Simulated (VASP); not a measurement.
# Silicene and its bilayer, part 2 of 2

What are the lattice, gap and band positions of silicene, and what does a second sheet change?

VASP 6.6.1; PBE with D3(BJ); plane waves and PAW (Si).

So far. Step 11 (A rigid stacking): Energy at zero smearing: -20.34471 eV.

## Step 12: Relaxing the bilayer (continued)

Relaxation path:

| step | energy less that of the first step (eV) | largest force (eV/Å) |
| --- | --- | --- |
| 1 | 0.0000 | 0.6125 |
| 2 | -0.0302 | 0.5549 |
| 3 | -0.0901 | 0.2128 |
| 4 | -0.0947 | 0.1801 |
| 5 | -0.0952 | 0.1456 |
| 6 | -0.0982 | 0.1204 |
| 7 | -0.1037 | 0.0641 |
| 8 | -0.1088 | 0.1275 |
| 9 | -0.1097 | 0.1860 |
| 10 | -0.1129 | 0.2122 |
| 11 | -0.1258 | 0.2631 |
| 12 | -0.1487 | 0.1019 |
| 13 | 0.0025 | 1.5780 |
| 14 | -0.1495 | 0.0667 |
| 15 | -0.1498 | 0.0373 |
| 16 | -0.1500 | 0.0206 |
| 17 | -0.1501 | 0.0206 |
| 18 | -0.1501 | 0.0006 |

The atoms that moved most (Å):

| atom | dx | dy | dz | length |
| --- | --- | --- | --- | --- |
| Si2 | 0.000 | 0.000 | 0.302 | 0.302 |
| Si3 | 0.000 | 0.000 | -0.302 | 0.302 |
| Si4 | 0.000 | 0.000 | -0.118 | 0.118 |
| Si1 | 0.000 | 0.000 | 0.118 | 0.118 |

The relaxed structure:

```xyz
4
Lattice="3.8472 0.0000 0.0000 -1.9236 3.3317 0.0000 0.0000 0.0000 21.0445" Properties=species:S:1:pos:R:3
Si    0.0000    2.2212    8.6180
Si    1.9236    1.1106    9.2738
Si    1.9236    1.1106   11.7706
Si   -1.9236    3.3317   12.4265
```

Numbers from this step:

* electronic cycles: 166
* free energy (TOTEN): -20.66 eV
* energy at zero smearing: -20.66 eV
* Fermi energy: -1.716 eV
* metallic: yes
* dipole moment: 0, 0, 0 e·Å

The run ended after 18 ionic steps, 0.150 eV below its first step, once the forces on the free atoms met EDIFFG = -0.015.

## Step 13: Levels and bands of the bilayer

The same static run as for one sheet shows what the neighbour does to the levels.

The input, INCAR:

```
SYSTEM = Si
PREC = Normal
ENCUT = 350
EDIFF = 1E-06
NELM = 120
ISMEAR = 0
SIGMA = 0.03
LREAL = .FALSE.
ALGO = Fast
GGA = PE
IVDW = 12
NBANDS = 14
LORBIT = 11
LWAVE = .FALSE.
LCHARG = .FALSE.
KPAR = 4
IDIPOL = 3
LDIPOL = .TRUE.
DIPOL = 0.5 0.5 0.5
LVHAR = .TRUE.
LVACPOTAV = .TRUE.
NEDOS = 1500
```

The input, POSCAR:

```
Si
1.0
    3.8471527448      0.0000000000      0.0000000000
   -1.9235763724      3.3317320092      0.0000000000
    0.0000000000      0.0000000000     21.0444683776
Si
4
Direct
    0.3333333300      0.6666666700      0.4095137133
    0.6666666700      0.3333333300      0.4406785449
    0.6666666700      0.3333333300      0.5593214551
    0.0000000000      0.0000000000      0.5904862867
```

The input, KPOINTS:

```
Automatic mesh
0
Gamma
9 9 1
0 0 0
```

The input, KPOINTS_OPT:

```
Line mode
14
Line-mode
Reciprocal
  0.00000000   0.00000000   0.00000000 GAMMA
  0.50000000   0.00000000   0.00000000 M

  0.50000000   0.00000000   0.00000000 M
  0.33333333   0.33333333   0.00000000 K

  0.33333333   0.33333333   0.00000000 K
  0.00000000   0.00000000   0.00000000 GAMMA
```

Potentials, in the order of the species: Si (PBE family, release 64).

The run is started by

```console
$ mpirun -np 4 vasp_std
```

It took 11 s on 4 MPI ranks of Intel Xeon Platinum 8488C (Sapphire Rapids), shared host; peak memory 0.79 GiB; 43 s of CPU time.

Numbers from this step:

```yaml
electronic_cycles: 23
vacuum_levels: 3.16, 3.16 eV
work_functions_of_the_upper_and_lower_face: 4.876, 4.876 eV
```

Electronic bands along the path, in eV, zero at the Fermi level; # counts the bands kept:

| point | #5 | #6 | #7 | #8 | #9 | #10 | #11 | #12 |
| --- | --- | --- | --- | --- | --- | --- | --- | --- |
| Γ | -0.96 | -0.96 | -0.44 | -0.44 | 1.33 | 2.42 | 2.68 | 3.29 |
| 0.46 of the way | -3.10 | -1.82 | -1.12 | -0.76 | 1.02 | 2.20 | 2.61 | 4.54 |
| M | -2.62 | -2.49 | -1.74 | -0.95 | 0.74 | 1.38 | 2.05 | 2.61 |
| 0.54 of the way | -3.65 | -3.16 | -2.35 | -0.51 | 0.62 | 2.85 | 3.18 | 4.00 |
| K | -4.06 | -4.06 | -2.14 | -0.03 | -0.03 | 3.22 | 4.12 | 4.12 |
| 0.46 of the way | -3.24 | -2.65 | -2.31 | -0.36 | 0.84 | 3.40 | 3.85 | 3.98 |
| Γ | -0.96 | -0.96 | -0.44 | -0.44 | 1.33 | 2.42 | 2.68 | 3.29 |

Zero at the Fermi level. Planar average of the electrostatic potential against height:

| height (Å) | planar average of the electrostatic potential (eV) |
| --- | --- |
| 0 | 4.88 |
| 1 | 4.88 |
| 2 | 4.88 |
| 3 | 4.88 |
| 4 | 4.88 |
| 5 | 4.87 |
| 6 | 4.84 |
| 7 | 4.35 |
| 8 | -1.76 |
| 9 | -15.3 |
| 10 | -0.268 |
| 11 | 0.263 |
| 12 | -15.1 |
| 13 | -2.59 |
| 14 | 4.28 |
| 15 | 4.83 |
| 16 | 4.87 |
| 17 | 4.88 |
| 18 | 4.88 |
| 19 | 4.88 |
| 20 | 4.88 |

Density of states in the PAW spheres, an atom over height of the layer and energy from the Fermi level.

Values in states/eV, 22 rows by 4 columns, each cell a mean:
```
0.271 0.087 0.087 0.271
0.080 0.017 0.017 0.080
0.326 0.112 0.112 0.326
0.228 0.109 0.109 0.228
0.171 0.136 0.136 0.171
0.189 0.189 0.189 0.189
0.160 0.175 0.175 0.160
0.256 0.364 0.364 0.256
0.221 0.308 0.308 0.221
0.229 0.307 0.307 0.229
0.161 0.179 0.179 0.161
0.062 0.068 0.068 0.062
0.101 0.096 0.096 0.101
0.081 0.088 0.088 0.081
0.116 0.121 0.121 0.116
0.119 0.121 0.121 0.119
0.114 0.113 0.113 0.114
0.181 0.205 0.205 0.181
0.127 0.155 0.155 0.127
0.215 0.134 0.134 0.215
0.049 0.010 0.010 0.049
0.115 0.069 0.069 0.115
```
Columns: height of the layer (Å) from 8.6 to 12.4 (not evenly spaced); rows upwards: energy from the Fermi level (eV) from -7.9 to 0.5.

The map of layer states is cut here 0.5 eV above the Fermi level, so it leaves out the states above that.

The vacuum level lies 4.88 eV above the Fermi level at the upper face; both faces agree, as the slab has next to no dipole.

The program found no field-free point at its default tolerance, but its printed level agrees with the flat part of the planar average.

On this mesh the fine structure of the density of states is sampling noise, and high empty states may be cut by the number of bands.

## Step 14: Putting the energies together

This step: monolayer and bilayer, PBE + D3(BJ); plane waves and PAW (VASP 6.6.1).

No new run; the numbers come from the runs before.

Numbers from this step:

```yaml
polarisability_per_area_of_the_slab_or_monolayer: 0.2642 Å
binding_energy: -61.03 meV/Å²
interlayer_gap: 2.497 Å
bilayer_gap: 0 eV
bilayer_level_below_vacuum: 4.876 eV
lattice_a: 3.847 Å
lattice_b: 3.847 Å
thickness: 0.4722 Å
monolayer_gap: 0 eV
```

VASP counts both for electrons: a positive EFIELD is a field along -c, and a positive dipole, in electrons times A, points along -c. Field, by row:

| EFIELD (eV/Å) | dipole along z of the monolayer (e Å) | energy change of the monolayer (eV) |
| --- | --- | --- |
| -0.1 | -0.02352 | -0.001181 |
| 0 | 0 | 0 |
| 0.1 | 0.02352 | -0.001181 |

Rigid sheets, 3.1 Å apart. Stackings, by row:

| stacking | energy above the lowest (meV/Å²) |
| --- | --- |
| same orientation, shift 0.33 0.67 | 0 |
| turned by 180 degrees, shift 0.33 0.67 | 13.16 |
| turned by 180 degrees, shift 0.00 0.00 | 15.84 |
| same orientation, shift 0.67 0.33 | 19.07 |
| same orientation, shift 0.00 0.00 | 23.47 |

The polarisability is the slope of the dipole against the field, as a volume for each unit of area.

## Step 15: Summary of results

```yaml
lattice_a: 3.85 Å
monolayer_gap: 0 eV
binding_energy: -61.0 meV/Å²
interlayer_gap: 2.50 Å
bilayer_gap: 0 eV
polarisability_per_area_of_the_slab_or_monolayer: 0.264 Å
```

**Reading.** The monolayer relaxes to a = 3.847 Å and has no gap. The work function is 4.59 eV at both faces. Of 5 rigid stackings the lowest has the upper sheet in the same orientation and shifted by (0.33, 0.67) in cell vectors, and the highest lies 23.5 meV/Å² above it. Relaxed, the sheets lie 2.50 Å apart and bind by 61.0 meV/Å². So short a gap and so strong a binding mean chemical bonds between the sheets, not a van der Waals contact. All runs are without spin polarisation. The bilayer keeps the monolayer's lattice, and only high-symmetry stackings were tried. The smallest cell can't hold a superstructure such as a charge-density wave.

[Lines on the potential files, build, host, timing and source positions are cut from VASP's logs without a mark.]

[Logs are printed without paths, hosts, clocks, repeated set-up lines and the standing remarks that a program may print on its own settings, such as how far it seeks lower states.]

[Hosts, paths, dates, database ids (printed as entryN), source tags and the programs' standing remarks are cut or masked in the printed files.]

[Runs that stopped without an error message from VASP are left out.]

[In band tables of VASP the shares of atoms and orbitals are scaled to a sum of 1 inside the atoms' spheres.]
